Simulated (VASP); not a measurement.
Computed with r2SCAN meta-GGA, VASP's PBE PAW potentials (set 64) (plane waves; VASP).

The input files of a VASP run:

### POSCAR
```
Zn atom
26.0
  0.4615384615   0.0000000000   0.0000000000
  0.0000000000   0.4807692308   0.0000000000
  0.0000000000   0.0000000000   0.5000000000
Zn
1
Cartesian
  0.0000000000   0.0000000000   0.0000000000
```

### INCAR
```
! general
SYSTEM =Zn atom
PREC   =Normal
ENCUT  =520   ! plane-wave cut-off (eV)
LREAL  =.FALSE.   ! projection in real space or not
LASPH  =.TRUE.
ISYM   =0

! electronic loop
EDIFF  =1E-6   ! SCF stop (eV)
NELM   =200   ! most electronic steps
ALGO   =All   ! all-band CG
LMAXMIX=4   ! l cut-off of mixed one-centre charges
LMIXTAU=.TRUE.

! smearing
ISMEAR =0
SIGMA  =0.01

! functional
METAGGA=R2SCAN

! spin
ISPIN  =2   ! spin-polarised
MAGMOM =0
NUPDOWN=0

! output
LWAVE  =.FALSE.
LCHARG =.FALSE.
LORBIT =10
```

**KPOINTS**
```
Automatic mesh
0
Gamma
1 1 1
0 0 0
```

POTCAR, in this order: Zn (PBE.64 set). Program: vasp_gam. Read from the step before: WAVECAR.

The resulting files:

File OSZICAR:
```
       N       E                     dE             d eps       ncg     rms           ort
SDA:   1    -0.741863445915E+01   -0.74186E+01    0.00000E+00    10   0.115E+00   0.000E+00
CGA:   2    -0.743190601017E+01   -0.13272E-01   -0.13396E-01    10   0.154E-01   0.529E-03
CGA:   3    -0.743722540142E+01   -0.53194E-02   -0.53086E-02    10   0.268E-02   0.125E-03
CGA:   4    -0.743806009520E+01   -0.83469E-03   -0.84213E-03    10   0.350E-03  -0.801E-04
CGA:   5    -0.743815254424E+01   -0.92449E-04   -0.92964E-04    10   0.121E-03   0.516E-05
SDA:   6    -0.743818456761E+01   -0.32023E-04   -0.34012E-04    10   0.642E-04  -0.356E-04
CGA:   7    -0.743819386542E+01   -0.92978E-05   -0.95914E-05    10   0.117E-04   0.107E-04
CGA:   8    -0.743819872317E+01   -0.48577E-05   -0.44537E-05    10   0.546E-05   0.124E-05
CGA:   9    -0.743820085646E+01   -0.21333E-05   -0.22087E-05    10   0.438E-05  -0.127E-05
SDA:  10    -0.743820106842E+01   -0.21196E-06   -0.37047E-06    10   0.186E-05   0.144E-05
   1 F= -.74382011E+01 E0= -.74382011E+01  d E =-.214758E-13  mag=    -0.0000
```

File OUTCAR:
```
------------------------ aborting loop because EDIFF is reached ----------------------------------------
  FORCE on cell =-STRESS in cart. coord.  units (eV):
  Direction    XX          YY          ZZ          XY          YZ          ZX
  --------------------------------------------------------------------------------------
  Total       -0.0279966      0.0317885      0.0428310      0.0000055     -0.0000812      0.0000423
  in kB       -0.0230028      0.0261183      0.0351912      0.0000045     -0.0000667      0.0000348
  external PRESSURE =       0.0127689 kB  Pullay stress =       0.0000000 kB
  volume of cell :     1950.00
      direct lattice vectors                 reciprocal lattice vectors
    12.000000000  0.000000000  0.000000000     0.083333333  0.000000000  0.000000000
     0.000000000 12.500000000  0.000000000     0.000000000  0.080000000  0.000000000
     0.000000000  0.000000000 13.000000000     0.000000000  0.000000000  0.076923077
 POSITION                                       TOTAL-FORCE (eV/Angst)
 -----------------------------------------------------------------------------------
      0.00000      0.00000      0.00000        -0.000001      0.000000      0.000000
 -----------------------------------------------------------------------------------
    total drift:                               -0.000001      0.000000      0.000000
  FREE ENERGIE OF THE ION-ELECTRON SYSTEM (eV)
  ---------------------------------------------------
  free  energy   TOTEN  =        -7.4382010684 eV

  energy  without entropy=       -7.4382010684  energy(sigma->0) =       -7.43820107

 total charge

# of ion       s       p       d       tot
------------------------------------------
    1        0.882   0.000   9.746  10.629

 magnetization (x)

# of ion       s       p       d       tot
------------------------------------------
    1       -0.000  -0.000  -0.000  -0.000
```
(Selected blocks of OUTCAR.)

### OUTCAR
```
 val. band max:       -6.1611009288   @ k =   0.0000   0.0000   0.0000

 cond. band min:      -0.7337765072   @ k =   0.0000   0.0000   0.0000


 Fermi energy:        -6.1097822906

 spin component 1

 k-point     1 :       0.0000    0.0000    0.0000
  band No.  band energies     occupation
      1     -10.4163      1.00000
      2     -10.4152      1.00000
      3     -10.4150      1.00000
      4     -10.4132      1.00000
      5     -10.4130      1.00000
      6      -6.1611      1.00000
      7      -0.7338      0.00000
      8      -0.7317      0.00000
      9      -0.7280      0.00000
     10       0.1037      0.00000

 Fermi energy:        -6.1097822906

 spin component 2

 k-point     1 :       0.0000    0.0000    0.0000
  band No.  band energies     occupation
      1     -10.4163      1.00000
      2     -10.4152      1.00000
      3     -10.4150      1.00000
      4     -10.4132      1.00000
      5     -10.4130      1.00000
      6      -6.1611      1.00000
      7      -0.7338      0.00000
      8      -0.7317      0.00000
      9      -0.7280      0.00000
     10       0.1037      0.00000
```

The atom is in its closed-shell ground state, with the 3d and 4s shells full.

The cell is a free atom in a box.
